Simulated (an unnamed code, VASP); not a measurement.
# Cross-check of MoS2 between VASP and the unnamed code, part 2 of 2

One calculation is typed for both programs; each brings its own data sets. How far apart do they land? Of the first pair: The structure shown is the start of the unnamed-code relaxation below; VASP solves that cell, so the two are compared at the walk's first step.

VASP 6.6.1 and the unnamed code.

So far: The starting structure; the unnamed code: relaxation, PBE with D3(BJ); VASP: single point, PBE with D3(BJ), start cell, pair 1.

## 3. VASP: single point, PBE with D3(BJ), start cell, pair 1 (continued)

Level of this step: PBE with D3(BJ), no spin polarisation; plane waves and PAW (Mo_sv, S) (VASP).

Numbers of over 12 decimals in the logs are rounded to 6 here.

OUTCAR, selected parts (step 3):

```text
ion  position               nearest neighbor table
   1  0.333  0.667  0.500-   2 2.42   3 2.42   2 2.42   3 2.42   2 2.42   3 2.42
   2  0.667  0.333  0.547-   1 2.42   1 2.42   1 2.42
   3  0.667  0.333  0.453-   1 2.42   1 2.42   1 2.42

  LATTYP: Found a hexagonal cell.
 ALAT       =     3.1850000000
 C/A-ratio  =    10.5180533752

 Subroutine GETGRP returns: Found 12 space group operations
 (whereof 12 operations were pure point group operations)

The static configuration has the point symmetry D_3h.

 Found     12 irreducible k-points:

   k-points           NKPTS =     12   k-points in BZ     NKDIM =     12   number of bands    NBANDS=     19

   dimension x,y,z NGX =    24 NGY =   24 NGZ =  224
   dimension x,y,z NGXF=    48 NGYF=   48 NGZF=  448

   ENCUT  =  400.0 eV  29.40 Ry    5.42 a.u.   5.19  5.19 54.63*2*pi/ulx,y,z

   NELECT =      26.0000    total number of electrons

 k-points in reciprocal lattice and weights: Automatic mesh
   0.00000000  0.00000000  0.00000000       0.012
   0.11111111  0.00000000  0.00000000       0.074
   0.22222222  0.00000000  0.00000000       0.074
   0.33333333  0.00000000  0.00000000       0.074
   0.44444444  0.00000000  0.00000000       0.074
   0.11111111  0.11111111  0.00000000       0.074
   0.22222222  0.11111111  0.00000000       0.148
   0.33333333  0.11111111  0.00000000       0.148
   0.44444444  0.11111111  0.00000000       0.074
   0.22222222  0.22222222  0.00000000       0.074
   0.33333333  0.22222222  0.00000000       0.148
   0.33333333  0.33333333  0.00000000       0.025

 dipolmoment           0.000000      0.000000      0.000000 electrons x Angstroem

 average (electrostatic) potential at core
       1 -85.2132       2 -94.8698       3 -94.8698

 E-fermi :  -2.7532

 k-point     1 :       0.0000    0.0000    0.0000
  band No.  band energies     occupation
    ...
      9      -6.1516      2.00000
     10      -5.3788      2.00000
     11      -5.0603      2.00000
     12      -5.0603      2.00000
     13      -3.6196      2.00000
     14      -0.8396      0.00000
     15      -0.8396      0.00000
     16      -0.6115      0.00000
     17      -0.6115      0.00000
     18       1.7985      0.00000
    ...

 k-point     2 :       0.1111    0.0000    0.0000
  band No.  band energies     occupation
    ...
      9      -6.0516      2.00000
     10      -5.9657      2.00000
     11      -5.3350      2.00000
     12      -4.6853      2.00000
     13      -3.7189      2.00000
     14      -1.0440      0.00000
     15      -1.0246      0.00000
     16      -0.8038      0.00000
     17      -0.5421      0.00000
     18       2.1053      0.00000
    ...

 k-point     3 :       0.2222    0.0000    0.0000
  band No.  band energies     occupation
    ...
      9      -6.9173      2.00000
     10      -5.8947      2.00000
     11      -5.4815      2.00000
     12      -4.8290      2.00000
     13      -4.1706      2.00000
     14      -1.4414      0.00000
     15      -1.1728      0.00000
     16      -0.8418      0.00000
     17       0.0286      0.00000
     18       2.7782      0.00000
    ...

 Edisp (eV)   -0.93754

  Total      -1.25519    -1.25519    -0.89463     0.00000     0.00000    -0.00000
  in kB      -6.83320    -6.83320    -4.87036     0.00000     0.00000    -0.00000
  external pressure =       -6.18 kB  Pullay stress =        0.00 kB

  energy-cutoff  :      400.00
  volume of cell :      294.30
      direct lattice vectors                 reciprocal lattice vectors
     3.185000000  0.000000000  0.000000000     0.313971743  0.181271664  0.000000000
    -1.592500000  2.758291000  0.000000000     0.000000000  0.362543328  0.000000000
     0.000000000  0.000000000 33.500000000     0.000000000  0.000000000  0.029850746

 POSITION                                       TOTAL-FORCE (eV/Angst)
 -----------------------------------------------------------------------------------
      0.00000      1.83886     16.75000         0.000000      0.000000     -0.000000
      1.59250      0.91943     18.32000        -0.000000     -0.000000     -0.245732
      1.59250      0.91943     15.18000        -0.000000      0.000000      0.245732
 -----------------------------------------------------------------------------------
    total drift:                               -0.000000     -0.000278     -0.000000

  FREE ENERGIE OF THE ION-ELECTRON SYSTEM (eV)
  ---------------------------------------------------
  free  energy   TOTEN  =       -22.7855844553 eV

  energy  without entropy=      -22.7855844553  energy(sigma->0) =      -22.78558446

 vacuum level on the upper side and lower side of the slab         2.321         2.321

 total charge
# of ion       s       p       d       tot
------------------------------------------
    1        2.287   6.215   3.919  12.420
    2        1.363   2.333   0.000   3.696
    3        1.363   2.333   0.000   3.696
--------------------------------------------------
tot          5.013  10.880   3.919  19.812

[... 3 further parts left out ...]
```

## 4. Differences

Known differences besides the potentials themselves: the unnamed code cuts the interaction across the vacuum, VASP repeats the sheet with a dipole correction (LDIPOL); the cutoff is 420 eV in the unnamed code and 400 eV in VASP. Total energies have different zeros and are not compared.

Forces (eV/Å; atoms numbered as in POSCAR):

```csv
atom,"unnamed code x, y, z","VASP x, y, z"
Mo1,"0.000, 0.000, 0.000","0.000, 0.000, 0.000"
S2,"0.000, 0.000, -0.238","0.000, 0.000, -0.246"
S3,"0.000, 0.000, 0.238","0.000, 0.000, 0.246"
```

The forces differ by 3.6 meV/Å r.m.s., which is 3.1 % of the r.m.s. force of 0.116 eV/Å (both taken over all components). Where the cell holds vacuum, a pressure given here is an average over it and none of the material.

## 5. The unnamed code: relaxation, PBE with D3(BJ)

This run makes the geometry at which the two programs are then compared.

The structure compared here is the end of the unnamed-code relaxation.

This is the run of step 2 again, met here at its other cell.

## 6. VASP: single point, PBE with D3(BJ), relaxed cell, pair 2

The same cell, functional, mesh and smearing now go to VASP, with its own data sets.

Contents of INCAR:

```
SYSTEM = MoS2
PREC = Accurate
ENCUT = 400
EDIFF = 1E-06
NELM = 120
ISMEAR = -1
SIGMA = 0.02
LREAL = .FALSE.
ALGO = Normal
GGA = PE
IVDW = 12
NBANDS = 19
LASPH = .TRUE.
LORBIT = 11
LWAVE = .FALSE.
LCHARG = .FALSE.
ISIF = 2
LDIPOL = .TRUE.
IDIPOL = 3
DIPOL = 0.5 0.5 0.5
LVHAR = .TRUE.
GGA_COMPAT = .FALSE.
EFERMI = MIDGAP
NELMDL = -8
KPAR = 2
```

Contents of POSCAR:

```
MoS2
1.0
    3.1539843535      0.0000000000      0.0000000000
   -1.5769921768      2.7314305733      0.0000000000
    0.0000000000      0.0000000000     33.5000000000
Mo S
1 2
Direct
    0.3333333333      0.6666666667      0.5000000000
    0.6666666667      0.3333333333      0.5467917387
    0.6666666667      0.3333333333      0.4532082613
```

Contents of KPOINTS:

```
Automatic mesh
0
Gamma
9 9 1
0 0 0
```

PAW data sets: Mo_sv and S (PBE family, release 64).

On the command line:

```
> mpirun -np 2 vasp_std
```

The program printed:

```text
[... set-up lines as in an earlier step ...]
 entering main loop
       N       E                     dE             d eps       ncg     rms          rms(c)
DAV:   1     0.133526822370E+03    0.13353E+03   -0.11586E+04   648   0.819E+02
DAV:   2    -0.113504554891E+02   -0.14488E+03   -0.14131E+03   645   0.195E+02
DAV:   3    -0.231722106046E+02   -0.11822E+02   -0.11777E+02   626   0.527E+01
DAV:   4    -0.233165258420E+02   -0.14432E+00   -0.14357E+00   576   0.652E+00
[...]
DAV:  23    -0.218402288603E+02   -0.70084E-05   -0.18070E-07   371   0.123E-03    0.507E-04
DAV:  24    -0.218402322978E+02   -0.34375E-05   -0.10617E-07   399   0.777E-04    0.126E-04
DAV:  25    -0.218402328839E+02   -0.58610E-06   -0.45789E-09   324   0.293E-04
   1 F= -.22797597E+02 E0= -.22797597E+02  d E =-.201404E-20
```

From OUTCAR (step 6):

```text
 Edisp (eV)   -0.95736

  Total      -0.13093    -0.13093    -0.15561     0.00000     0.00000    -0.00000
  in kB      -0.72684    -0.72684    -0.86388     0.00000     0.00000    -0.00000
  external pressure =       -0.77 kB  Pullay stress =        0.00 kB

 POSITION                                       TOTAL-FORCE (eV/Angst)
 -----------------------------------------------------------------------------------
     -0.00000      1.82095     16.75000         0.000000     -0.000000      0.000000
      1.57699      0.91048     18.31752        -0.000000      0.000000     -0.010140
      1.57699      0.91048     15.18248        -0.000000      0.000000      0.010140
 -----------------------------------------------------------------------------------
    total drift:                                0.000000     -0.000000     -0.000000

  FREE ENERGIE OF THE ION-ELECTRON SYSTEM (eV)
  ---------------------------------------------------
  free  energy   TOTEN  =       -22.7975972037 eV

  energy  without entropy=      -22.7975972037  energy(sigma->0) =      -22.79759720

[... 1 part as in an earlier step ...]

[... 2 further parts left out ...]
[key lines of the parts left out:]
E-fermi :  -2.6410
```

## 7. Differences

Compared:

```csv
quantity,unnamed code,VASP,difference
gap on the k mesh (eV),1.777,1.781,-0.004
```

The largest component of a force difference here is 9 meV/Å. A gap on the mesh is an upper bound, since the band edges may lie between its points. Where the cell holds vacuum, a pressure given here is an average over it and none of the material.

## 8. Outcome

| Property | Result |
| --- | --- |
| r.m.s. force difference (single point, PBE with D3(BJ), start cell, pair 1) | 3.6 meV/Å |
| difference in gap on the k mesh (single point, PBE with D3(BJ), relaxed cell, pair 2) | -0.0042 eV |

The r.m.s. force difference is 3.6 meV/Å (single point, PBE with D3(BJ), start cell, pair 1), within the 12 meV/Å picked in this series as the mark of a large difference. Such differences can come from data sets, numerical settings and the points named under the comparisons, not from the functional's error against experiment.

[Lines on the potential files, build, host, timing and source positions are cut from VASP's logs without a mark.]

[Logs are printed without paths, hosts, clocks, repeated set-up lines and the standing remarks that a program may print on its own settings, such as how far it seeks lower states.]

[Hosts, paths, dates, database ids (printed as entryN), source tags and the programs' standing remarks are cut or masked in the printed files.]

[VASP runs that did not converge can be left out without a line of their own.]
